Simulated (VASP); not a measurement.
All values below come from PBEsol GGA, VASP's PBE PAW potentials (set 64) (plane waves; VASP 6.6.1).

Input for VASP

### INCAR
```
SYSTEM = SnS
PREC = Accurate; ENCUT = 500; LREAL = F
LASPH = T
EDIFF = 1E-6; NELM = 100; ALGO = Normal
LMAXMIX = 4
ISMEAR = 0; SIGMA = 0.05
GGA = PS
IBRION = 2; NSW = 40; ISIF = 3
EDIFFG = -0.02; PSTRESS = 200
LWAVE = F; LCHARG = F
```

**KPOINTS**
```
Automatic mesh
0
G
 9 9 9
0 0 0
```

File POSCAR:
```
SnS
1.0
  0.0000000000   2.6751366969   2.6751366969
  2.6751366969   0.0000000000   2.6751366969
  2.6751366969   2.6751366969   0.0000000000
Sn S
1 1
direct
  1.0000000000   1.0000000000   0.0000000000
  0.5000000000   0.5000000000   0.5000000000
```

POTCAR, in this order: Sn_d S (PBE.64 set). Program: vasp_std.

Output

OUTCAR:
```
 ion  position               nearest neighbor table
   1  0.000  0.000  0.000-   2 2.68   2 2.68   2 2.68   2 2.68   2 2.68   2 2.68
   2  0.500  0.500  0.500-   1 2.68   1 2.68   1 2.68   1 2.68   1 2.68   1 2.68
  LATTYP: Found a face centered cubic cell.
 ALAT       =     5.3502733938
 Subroutine PRICEL returns:
 Original cell was already a primitive cell.
 Subroutine GETGRP returns: Found 48 space group operations
The static configuration has the point symmetry O_h .
The dynamic configuration has the point symmetry O_h .
 Subroutine INISYM returns: Found 48 space group operations
 Subroutine IBZKPT returns following result:
 Found     35 irreducible k-points:

 Following reciprocal coordinates:
            Coordinates               Weight
  0.000000  0.000000  0.000000      1.000000
  0.111111  0.000000  0.000000      8.000000
  0.222222  0.000000  0.000000      8.000000
  0.333333  0.000000  0.000000      8.000000
  0.444444  0.000000  0.000000      8.000000
  0.111111  0.111111  0.000000      6.000000
  0.222222  0.111111  0.000000     24.000000
  0.333333  0.111111  0.000000     24.000000
  0.444444  0.111111  0.000000     24.000000
 -0.444444  0.111111  0.000000     24.000000
 -0.333333  0.111111  0.000000     24.000000
 -0.222222  0.111111  0.000000     24.000000
 -0.111111  0.111111  0.000000     12.000000
  0.222222  0.222222  0.000000      6.000000
  0.333333  0.222222  0.000000     24.000000
  0.444444  0.222222  0.000000     24.000000
 -0.444444  0.222222  0.000000     24.000000
 -0.333333  0.222222  0.000000     24.000000
 -0.222222  0.222222  0.000000     12.000000
  0.333333  0.333333  0.000000      6.000000
  0.444444  0.333333  0.000000     24.000000
 -0.444444  0.333333  0.000000     24.000000
 -0.333333  0.333333  0.000000     12.000000
  0.444444  0.444444  0.000000      6.000000
 -0.444444  0.444444  0.000000     12.000000
  0.333333  0.222222  0.111111     24.000000
  0.444444  0.222222  0.111111     48.000000
 -0.444444  0.222222  0.111111     48.000000
  0.444444  0.333333  0.111111     24.000000
 -0.444444  0.333333  0.111111     48.000000
 -0.333333  0.333333  0.111111     48.000000
 -0.222222  0.333333  0.111111     24.000000
 -0.444444  0.444444  0.111111     24.000000
 -0.333333  0.444444  0.111111     24.000000
 -0.333333  0.444444  0.222222     24.000000
   k-points           NKPTS =     35   k-points in BZ     NKDIM =     35   number of bands    NBANDS=     14
   number of dos      NEDOS =    301   number of ions     NIONS =      2
   total plane-waves  NPLWV =  21952
   dimension x,y,z NGX =    28 NGY =   28 NGZ =   28
   dimension x,y,z NGXF=    56 NGYF=   56 NGZF=   56
   ions per type =               1   1
   PREC   = accura    normal or accurate (medium, high low for compatibility)
   ISTART =      0    job   : 0-new  1-cont  2-samecut
   ICHARG =      2    charge: 1-file 2-atom 10-const
   ISPIN  =      1    spin polarized calculation?
   LNONCOLLINEAR =      F non collinear calculations
   LSORBIT =      F    spin-orbit coupling
   INIWAV =      1    electr: 0-lowe 1-rand  2-diag
   ENCUT  =  500.0 eV  36.75 Ry    6.06 a.u.   6.90  6.90  6.90*2*pi/ulx,y,z
   NELM   =    100;   NELMIN=  2; NELMDL= -5     # of ELM steps
   EDIFF  = 0.1E-05   stopping-criterion for ELM
   LREAL  =      F    real-space projection
   NLSPLINE    = F    spline interpolate recip. space projectors
   LMAXMIX     =    4 max onsite mixed and CHGCAR
   VOSKOWN=      0    Vosko Wilk Nusair interpolation
   EDIFFG = -.2E-01   stopping-criterion for IOM
   NSW    =     40    number of steps for IOM
   NBLOCK =      1;   KBLOCK =     40    inner block; outer block
   IBRION =      2    ionic relax: 0-MD 1-quasi-New 2-CG
...
```

### OSZICAR
```
       N       E                     dE             d eps       ncg     rms          rms(c)
DAV:   1     0.133364541700E+03    0.13336E+03   -0.10131E+04  1004   0.196E+03
DAV:   2     0.252656001963E+01   -0.13084E+03   -0.12823E+03  1040   0.417E+02
DAV:   3    -0.892341073808E+01   -0.11450E+02   -0.11380E+02  1268   0.105E+02
DAV:   4    -0.920068560435E+01   -0.27727E+00   -0.27715E+00  1082   0.178E+01
DAV:   5    -0.921004760136E+01   -0.93620E-02   -0.93619E-02  1450   0.317E+00    0.107E+01
DAV:   6    -0.904407347180E+01    0.16597E+00   -0.41038E-01  1418   0.568E+00    0.668E+00
DAV:   7    -0.903634412867E+01    0.77293E-02   -0.72761E-02  1248   0.186E+00    0.163E+00
DAV:   8    -0.903460641134E+01    0.17377E-02   -0.90515E-03  1384   0.984E-01    0.294E-01
DAV:   9    -0.903462978470E+01   -0.23373E-04   -0.47935E-04  1166   0.202E-01    0.140E-01
DAV:  10    -0.903463339613E+01   -0.36114E-05   -0.27878E-05  1224   0.487E-02    0.270E-02
DAV:  11    -0.903463587258E+01   -0.24764E-05   -0.65059E-06  1246   0.284E-02    0.730E-03
DAV:  12    -0.903463590168E+01   -0.29097E-07   -0.40797E-07   604   0.574E-03
   1 F= -.42550822E+01 E0= -.42547420E+01  d E =-.425508E+01
       N       E                     dE             d eps       ncg     rms          rms(c)
DAV:   1    -0.900337205303E+01    0.31264E-01   -0.39019E-01  1250   0.117E+01    0.914E-01
DAV:   2    -0.898879060740E+01    0.14581E-01   -0.25378E-02  1214   0.324E+00    0.343E-01
DAV:   3    -0.898551303091E+01    0.32776E-02   -0.10043E-02  1214   0.188E+00    0.735E-02
DAV:   4    -0.898543326261E+01    0.79768E-04   -0.43393E-04   986   0.228E-01    0.393E-02
DAV:   5    -0.898539469078E+01    0.38572E-04   -0.43536E-05  1440   0.668E-02    0.992E-03
DAV:   6    -0.898539390123E+01    0.78954E-06   -0.23950E-06   864   0.167E-02
   2 F= -.42548595E+01 E0= -.42547213E+01  d E =0.222655E-03
       N       E                     dE             d eps       ncg     rms          rms(c)
DAV:   1    -0.901887071382E+01   -0.33476E-01   -0.12313E-01  1244   0.672E+00    0.515E-01
DAV:   2    -0.901434323153E+01    0.45275E-02   -0.79155E-03  1214   0.177E+00    0.190E-01
DAV:   3    -0.901331871431E+01    0.10245E-02   -0.30770E-03  1222   0.103E+00    0.400E-02
DAV:   4    -0.901328385674E+01    0.34858E-04   -0.13544E-04   986   0.126E-01    0.199E-02
DAV:   5    -0.901326667496E+01    0.17182E-04   -0.13216E-05  1474   0.362E-02    0.539E-03
DAV:   6    -0.901326568482E+01    0.99014E-06   -0.68622E-07   502   0.978E-03
   3 F= -.42553964E+01 E0= -.42551591E+01  d E =-.314221E-03
```

### OUTCAR
```
------------------------ aborting loop because EDIFF is reached ----------------------------------------
  FORCE on cell =-STRESS in cart. coord.  units (eV):
  Direction    XX          YY          ZZ          XY          YZ          ZX
  --------------------------------------------------------------------------------------
  Total        4.7572187      4.7572187      4.7572187      0.0000000      0.0000000      0.0000000
  in kB      199.9726512    199.9726512    199.9726512      0.0000000      0.0000000      0.0000000
  external PRESSURE =      -0.0273488 kB  Pullay stress =     200.0000000 kB
  volume of cell :       38.11
      direct lattice vectors                 reciprocal lattice vectors
     0.000000000  2.671084939  2.671084939    -0.187189854  0.187189854  0.187189854
     2.671084939  0.000000000  2.671084939     0.187189854 -0.187189854  0.187189854
     2.671084939  2.671084939  0.000000000     0.187189854  0.187189854 -0.187189854
  FREE ENERGIE OF THE ION-ELECTRON SYSTEM (eV)
  ---------------------------------------------------
  free  energy   TOTEN  =        -9.0132656848 eV

  energy  without entropy=       -9.0127910086  energy(sigma->0) =       -9.01302835
  enthalpy is  TOTEN    =        -4.2553964182 eV   P V=        4.7578692666

 reached required accuracy - stopping structural energy minimisation
```
(Selected blocks of OUTCAR.)

### CONTCAR
```
SnS
   1.00000000000000
     0.0000000000000000    2.6710849390200235    2.6710849390200235
     2.6710849390200235    0.0000000000000000    2.6710849390200235
     2.6710849390200235    2.6710849390200235    0.0000000000000000
  Sn              S
     1     1
Direct
     0.0000000000000000    0.0000000000000000    0.0000000000000000
     0.5000000000000000    0.5000000000000000    0.5000000000000000
```

File OUTCAR:
```
 val. band max:       10.2172697636   @ k =  -0.3333   0.1111   0.0000

 cond. band min:      10.3340733460   @ k =  -0.3333   0.1111   0.0000


 Fermi energy:        10.2756715550

 k-point     1 :       0.0000    0.0000    0.0000
  band No.  band energies     occupation
      1     -11.8127      2.00000
      2     -11.8127      2.00000
      3     -11.8063      2.00000
      4     -11.8063      2.00000
      5     -11.8063      2.00000
      6      -6.3359      2.00000
      7       6.0505      2.00000
      8       6.3367      2.00000
      9       6.3367      2.00000
     10       6.3367      2.00000
     11      15.2619      0.00000
     12      15.2619      0.00000
     13      15.2619      0.00000
     14      15.8004      0.00000

 k-point     2 :       0.1111    0.0000    0.0000
  band No.  band energies     occupation
      1     -11.8161      2.00000
      2     -11.8161      2.00000
      3     -11.8057      2.00000
      4     -11.8008      2.00000
      5     -11.8008      2.00000
      6      -6.1899      2.00000
      7       4.4203      2.00000
      8       6.3581      2.00000
      9       6.3581      2.00000
     10       7.7945      2.00000
     11      14.0016      0.00000
     12      14.4092      0.00000
     13      14.4092      0.00000
     14      15.8056      0.00000

 k-point     3 :       0.2222    0.0000    0.0000
  band No.  band energies     occupation
      1     -11.8263      2.00000
      2     -11.8263      2.00000
      3     -11.8047      2.00000
      4     -11.7850      2.00000
      5     -11.7850      2.00000
      6      -5.7716      2.00000
      7       2.6574      2.00000
      8       6.4292      2.00000
      9       6.4292      2.00000
     10       8.9618      2.00000
     11      12.7385      0.00000
     12      12.8873      0.00000
     13      12.8873      0.00000
     14      16.1820      0.00000

 k-point     4 :       0.3333    0.0000    0.0000
  band No.  band energies     occupation
...
```

Unless said otherwise, spin-orbit coupling is left out, though it shifts the bands of the heavy elements here.

The structure was generated: SnS was put into the rock salt type (Fm-3m), which need not be its known phase. This run relaxes it under an external pressure of 20 GPa. Symmetry was kept, so distortions that lower it aren't found.
